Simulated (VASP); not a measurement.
# In2SeS (an interface model) in VASP: single point with PBEsol+D4

Aim: the single point of In2SeS (an interface model) with PBEsol+D4.

Everything below comes from runs of VASP 6.6.1. Logs are shortened: lines on timing, memory, paths and dates and some standing lists are left out, and cuts for length are marked.

### Step 1. The structure

The cell holds a interface, 8 atoms: a = 3.892 Å, b = 3.892 Å, c = 28.760 Å, α = 90.00°, β = 90.00°, γ = 120.00°.

The cell was built by a generator and needn't be a form met in nature.

### Step 2. Single point, PBEsol+D4

The input, INCAR:

```
PREC     = Accurate       # precision mode
ENCUT    = 520            # plane-wave cutoff, eV
EDIFF    = 1E-6           # SCF threshold, eV
ISMEAR   = 0              # smearing method
SIGMA    = 0.04           # smearing width, eV
LREAL    = F              # projectors in reciprocal space
LASPH    = T              # aspherical terms in the spheres
NELM     = 100            # most SCF steps
ALGO     = Fast           # electronic algorithm
ISIF     = 2              # what is computed and relaxed
LWAVE    = F              # write WAVECAR
LCHARG   = T              # write CHGCAR
LDIPOL   = T            
IDIPOL   = 3            
DIPOL    = 0.5 0.5 0.501
GGA      = PS             # functional
IVDW     = 13             # dispersion correction
LELF     = T              # ELF
LVHAR    = T            
LVACPOTAV= T            
NBANDS   = 48             # bands
```

The input, KPOINTS:

```
regular mesh
0
Gamma
  12 12 1
```

The input, POSCAR:

```
In2SeS
1.0
    3.8924619657      0.0000000000      0.0000000000
   -1.9462309829      3.3709709455      0.0000000000
    0.0000000000      0.0000000000     28.7600000000
Se In S
2 4 2
Direct
    0.6666666667      0.3333333333      0.2669931699
    0.6666666667      0.3333333333      0.4555306391
    0.3333333333      0.6666666667      0.3134104460
    0.3333333333      0.6666666667      0.4092084695
    0.0000000000      0.0000000000      0.5933445746
    0.0000000000      0.0000000000      0.6896254205
    0.3333333333      0.6666666667      0.5532934794
    0.3333333333      0.6666666667      0.7297203655
```

Potentials or basis: VASP PAW PBE potentials, release 64 (Se, In_d, S).

The run is started by

```sh
$ cat potpaw_PBE.64/Se/POTCAR potpaw_PBE.64/In_d/POTCAR potpaw_PBE.64/S/POTCAR > POTCAR
$ mpirun -np 1 vasp_std > vasp.out
```

OUTCAR:

```text
PREC = Accurate
   ENCUT = 520
   EDIFF = 1E-6
   ISMEAR = 0
   LREAL = F
   LASPH = T
   NELM = 100
   ISIF = 2
   GGA = PS
   IVDW = 13

 ion  position               nearest neighbor table
   1  0.667  0.333  0.267-   3 2.61   3 2.61   3 2.61
   2  0.667  0.333  0.456-   4 2.61   4 2.61   4 2.61
   3  0.333  0.667  0.313-   1 2.61   1 2.61   1 2.61   4 2.76
   4  0.333  0.667  0.409-   2 2.61   2 2.61   2 2.61   3 2.76
   5  0.000  0.000  0.593-   7 2.53   7 2.53   7 2.53   6 2.77
   6  0.000  0.000  0.690-   8 2.53   8 2.53   8 2.53   5 2.77
   7  0.333  0.667  0.553-   5 2.53   5 2.53   5 2.53
   8  0.333  0.667  0.730-   6 2.53   6 2.53   6 2.53

  LATTYP: Found a hexagonal cell.
 ALAT       =     3.8924619657
 C/A-ratio  =     7.3886399542

  Lattice vectors:

 A1 = (   3.8924619657,   0.0000000000,   0.0000000000)
 A2 = (  -1.9462309829,   3.3709709455,   0.0000000000)
 A3 = (   0.0000000000,   0.0000000000,  28.7600000000)

Analysis of symmetry for initial positions (statically):
=====================================================================
 Subroutine PRICEL returns:
 Original cell was already a primitive cell.

 Routine SETGRP: Setting up the symmetry group for a
 hexagonal supercell.

 Subroutine GETGRP returns: Found  6 space group operations
 (whereof  6 operations were pure point group operations)
 out of a pool of 24 trial point group operations.

The static configuration has the point symmetry C_3v.

Analysis of symmetry for dynamics (positions and initial velocities):
=====================================================================
 Subroutine PRICEL returns:
 Original cell was already a primitive cell.

 Routine SETGRP: Setting up the symmetry group for a
 hexagonal supercell.

 Subroutine GETGRP returns: Found  6 space group operations
 (whereof  6 operations were pure point group operations)
 out of a pool of 24 trial point group operations.

The dynamic configuration has the point symmetry C_3v.

 Subroutine INISYM returns: Found  6 space group operations
 (whereof  6 operations are pure point group operations),
 and found     1 'primitive' translations

----------------------------------------------------------------------------------------

                                     Primitive cell

  volume of cell :     377.3708

  direct lattice vectors                    reciprocal lattice vectors
     3.892461966  0.000000000  0.000000000     0.256906813  0.148325218  0.000000000
    -1.946230983  3.370970945  0.000000000     0.000000000  0.296650436  0.000000000
     0.000000000  0.000000000 28.760000000     0.000000000  0.000000000  0.034770515

  length of vectors
     3.892461966  3.892461966 28.760000000     0.296650436  0.296650436  0.034770515

  position of ions in fractional coordinates (direct lattice)
     0.666666667  0.333333333  0.266993170
     0.666666667  0.333333333  0.455530639
     0.333333333  0.666666667  0.313410446
     0.333333333  0.666666667  0.409208470
     0.000000000  0.000000000  0.593344575
     0.000000000  0.000000000  0.689625421
     0.333333333  0.666666667  0.553293479
     0.333333333  0.666666667  0.729720366

  ion indices of the primitive-cell ions
   primitive index   ion index
                 1           1
                 2           2
                 3           3
                 4           4
                 5           5
                 6           6
                 7           7
                 8           8

----------------------------------------------------------------------------------------

 KPOINTS: regular mesh

Automatic generation of k-mesh.
 Grid dimensions read from file:
 generate k-points for:   12   12    1

 Generating k-lattice:

  Cartesian coordinates                     Fractional coordinates (reciprocal lattice)
     0.021408901  0.012360435  0.000000000     0.083333333 -0.000000000  0.000000000
     0.000000000  0.024720870  0.000000000     0.000000000  0.083333333  0.000000000
     0.000000000  0.000000000  0.034770515     0.000000000  0.000000000  1.000000000

  Length of vectors
     0.024720870  0.024720870  0.034770515

  Shift w.r.t. Gamma in fractional coordinates (k-lattice)
     0.000000000  0.000000000  0.000000000

 Subroutine IBZKPT returns following result:
 ===========================================

 Found     19 irreducible k-points:

 Following reciprocal coordinates:
            Coordinates               Weight
  0.000000  0.000000  0.000000      1.000000
  0.083333  0.000000  0.000000      6.000000
  0.166667 -0.000000  0.000000      6.000000
  0.250000  0.000000  0.000000      6.000000
  0.333333  0.000000  0.000000      6.000000
  0.416667 -0.000000  0.000000      6.000000
[... 11 lines left out ...]
  0.333333  0.250000  0.000000     12.000000
  0.333333  0.333333  0.000000      2.000000
   k-points           NKPTS =     19   k-points in BZ     NKDIM =     19   number of bands    NBANDS=     48
   number of dos      NEDOS =    301   number of ions     NIONS =      8
   total plane-waves  NPLWV = 194400
   dimension x,y,z NGX =    30 NGY =   30 NGZ =  216
   dimension x,y,z NGXF=    60 NGYF=   60 NGZF=  432
   ions per type =               2   4   2
   NGX,Y,Z   is equivalent  to a cutoff of  12.81, 12.81, 12.49 a.u.
   NGXF,Y,Z  is equivalent  to a cutoff of  25.63, 25.63, 24.97 a.u.
 SYSTEM =  unknown system
   PREC   = accura    normal or accurate (medium, high low for compatibility)
   ISTART =      0    job   : 0-new  1-cont  2-samecut
   ICHARG =      2    charge: 1-file 2-atom 10-const
   ISPIN  =      1    spin polarized calculation?
   LNONCOLLINEAR =      F non collinear calculations
   LSORBIT =      F    spin-orbit coupling
   LASPH  =      T    aspherical Exc in radial PAW
   ENCUT  =  520.0 eV  38.22 Ry    6.18 a.u.   7.24  7.24 53.47*2*pi/ulx,y,z
   NELM   =    100;   NELMIN=  2; NELMDL= -5     # of ELM steps
   EDIFF  = 0.1E-05   stopping-criterion for ELM
[... 8 lines left out ...]
   TEBEG  =    0.0;   TEEND  =   0.0 temperature during run
   PSTRESS=    0.0 pullay stress
   NELECT =      76.0000    total number of electrons
   NUPDOWN=      -1.0000    fix difference up-down
   EMIN   =  10.00;   EMAX   =-10.00  energy-range for DOS
   EFERMI =   0.00;   METHOD = LEGACY
   ISMEAR =     0;   SIGMA  =   0.04  broadening in eV -4-tet -1-fermi 0-gaus
   EFERMI_NEDOS =   21; number of points for ismear=-14 and -15
   IALGO  =     68    algorithm
   IMIX   =      4    mixing-type and parameters
     AMIX     =   0.40;   BMIX     =  1.00
     AMIX_MAG =   1.60;   BMIX_MAG =  1.00
  volume/ion in A,a.u.               =      47.17       318.33
  Fermi-wavevector in a.u.,A,eV,Ry     =   0.959599  1.813380 12.528665  0.920831
  Thomas-Fermi vector in A             =   2.088810
   LORBIT       =      0    0 simple, 1 ext, 2 COOP (PROOUT), +10 PAW based schemes
   GGA     = PS    functional components
   LHFCALC =     F    Hartree Fock is set to
   AEXX    =    0.0000 exact exchange contribution
   IVDW    =    13    specifies the selected vdW correction
   LEPSILON=     F    determine dielectric tensor
   LRPA    =     F    only Hartree local field effects (RPA)
 non-spin polarized calculation
 RMM-DIIS sequential band-by-band and
 Gauss-broadening in eV      SIGMA  =   0.04
  energy-cutoff  :      520.00
  volume of cell :      377.37
 maximum number of plane-waves:     10186
 NGX is ok and might be reduce to    30
   NGX = 15   NGY = 15   NGZ =107

 dipolmoment           0.000000      0.000000     -0.000832 electrons x Angstroem

 number of electron      76.0000022 magnetization

 dipolmoment           0.000000      0.000000      0.004740 electrons x Angstroem

 Free energy of the ion-electron system (eV)
  ---------------------------------------------------
  ext. energy  EPLUGINS =         0.00000000
  ---------------------------------------------------
  free energy    TOTEN  =       -32.31614530 eV

  energy without entropy =      -32.31614530  energy(sigma->0) =      -32.31614530

 E-fermi :   0.0503     XC(G=0):  -5.6343

 val. band max:       -0.1650472370   @ k =   0.0833   0.0000   0.0000
 cond. band min:       1.0368998662   @ k =   0.0000   0.0000   0.0000
 fundamental gap:      1.2019471032
 Fermi energy:         0.0503236392

 k-point     1 :       0.0000    0.0000    0.0000
  band No.  band energies     occupation
      1     -14.5860      2.00000
      2     -14.3666      2.00000
      3     -14.3666      2.00000
      4     -14.3354      2.00000
      5     -14.2816      2.00000
      6     -14.2816      2.00000
[... 40 lines left out ...]
     47       5.2999      0.00000
     48       5.3909      0.00000

 k-point     2 :       0.0833    0.0000    0.0000
  band No.  band energies     occupation
      1     -14.5879      2.00000
      2     -14.3950      2.00000
      3     -14.3637      2.00000
      4     -14.3354      2.00000
      5     -14.3324      2.00000
      6     -14.2749      2.00000
[... 40 lines left out ...]
     47       5.4048      0.00000
     48       5.5194      0.00000

 k-point     3 :       0.1667   -0.0000    0.0000
  band No.  band energies     occupation
      1     -14.6023      2.00000
      2     -14.4509      2.00000
      3     -14.4251      2.00000
      4     -14.3579      2.00000
      5     -14.3444      2.00000
      6     -14.2578      2.00000
[... 40 lines left out ...]
     47       5.1789      0.00000
     48       5.2479      0.00000

 k-point     4 :       0.2500    0.0000    0.0000
  band No.  band energies     occupation
      1     -14.6457      2.00000
      2     -14.5196      2.00000
      3     -14.4781      2.00000
      4     -14.3942      2.00000
      5     -14.3535      2.00000
      6     -14.2762      2.00000
[... 703 lines left out ...]
     47       5.3461      0.00000
     48       5.8635      0.00000

 k-point    18 :       0.3333    0.2500    0.0000
  band No.  band energies     occupation
      1     -14.7497      2.00000
      2     -14.6547      2.00000
      3     -14.5142      2.00000
      4     -14.4779      2.00000
      5     -14.4071      2.00000
      6     -14.3786      2.00000
[... 40 lines left out ...]
     47       5.5322      0.00000
     48       6.0158      0.00000

 k-point    19 :       0.3333    0.3333    0.0000
  band No.  band energies     occupation
      1     -14.7519      2.00000
      2     -14.6589      2.00000
      3     -14.5169      2.00000
      4     -14.4770      2.00000
      5     -14.4115      2.00000
      6     -14.3830      2.00000
[... 40 lines left out ...]
     47       5.8840      0.00000
     48       6.5622      0.00000

------------------------ aborting loop because EDIFF is reached ----------------------------------------

  DFT-D4 for vdW energy calculation

  Edisp (eV):   -1.29775

  FORCE on cell =-STRESS in cart. coord.  units (eV):
  Direction    XX          YY          ZZ          XY          YZ          ZX
  --------------------------------------------------------------------------------------
  -------------------------------------------------------------------------------------
  Total       0.14643     0.14643     0.01014    -0.00000     0.00000     0.00000
  in kB       0.62167     0.62167     0.04304    -0.00000     0.00000     0.00000
  external pressure =        0.43 kB  Pullay stress =        0.00 kB

 VOLUME and BASIS-vectors are now :
 -----------------------------------------------------------------------------
  energy-cutoff  :      520.00
  volume of cell :      377.37
      direct lattice vectors                 reciprocal lattice vectors
     3.892461966  0.000000000  0.000000000     0.256906813  0.148325218  0.000000000
    -1.946230983  3.370970945  0.000000000     0.000000000  0.296650436  0.000000000
     0.000000000  0.000000000 28.760000000     0.000000000  0.000000000  0.034770515

 POSITION                                       TOTAL-FORCE (eV/Angst)
 -----------------------------------------------------------------------------------
      1.94623      1.12366      7.67872         0.000000     -0.000000     -0.020693
      1.94623      1.12366     13.10106         0.000000     -0.000000      0.018586
     -0.00000      2.24731      9.01368         0.000000     -0.000000      0.018342
     -0.00000      2.24731     11.76884         0.000000     -0.000000     -0.019570
      0.00000      0.00000     17.06459        -0.000000      0.000000      0.008471
      0.00000      0.00000     19.83363         0.000000     -0.000000     -0.008320
     -0.00000      2.24731     15.91272        -0.000000      0.000000     -0.005707
     -0.00000      2.24731     20.98676         0.000000      0.000000      0.008891
 -----------------------------------------------------------------------------------
    total drift:                               -0.000000     -0.000000      0.000323

  FREE ENERGIE OF THE ION-ELECTRON SYSTEM (eV)
  ---------------------------------------------------
  free  energy   TOTEN  =       -33.6138995801 eV

  energy  without entropy=      -33.6138995801  energy(sigma->0) =      -33.61389958

 vacuum level on the upper side and lower side of the slab         5.709         5.644
```

Wall time 8.2 min (1 thread of Intel Xeon 6975P-C (Granite Rapids), shared host); peak memory 0.64 GiB.

Results:

```yaml
Free_energy: -33.6139 eV
Largest_force: 0.021 eV/Å
Band_gap_on_the_k_mesh: 1.20 eV, indirect (least direct gap 1.27 eV)
Dispersion_energy_per_atom: -0.162 eV
Ionisation_potential_of_the_upper_face: 5.87 eV
```

Forces on the atoms (eV/Å):
```
Se   0.000  0.000 -0.021
Se   0.000  0.000  0.019
In   0.000  0.000  0.018
In   0.000  0.000 -0.020
In   0.000  0.000  0.008
In   0.000  0.000 -0.008
S    0.000  0.000 -0.006
S    0.000  0.000  0.009
```

Levels at points of the mesh, in eV from the valence-band top:
```tsv
k point	band 35	band 36	band 37	band 38	band 39	band 40	band 41	band 42
(0.00, 0.00, 0.00)	-0.44	-0.36	-0.36	-0.07	1.20	2.07	2.60	3.03
(0.50, 0.00, 0.00)	-1.60	-1.41	-1.31	-1.18	1.75	1.93	2.30	2.46
```

Caveat: the PAW data sets were made with another functional, which shifts forces and pressure a little; spin-orbit coupling is left out, which moves the levels of the heavy elements. Expect the measured gap to be larger: semilocal functionals such as PBEsol lack the derivative discontinuity.
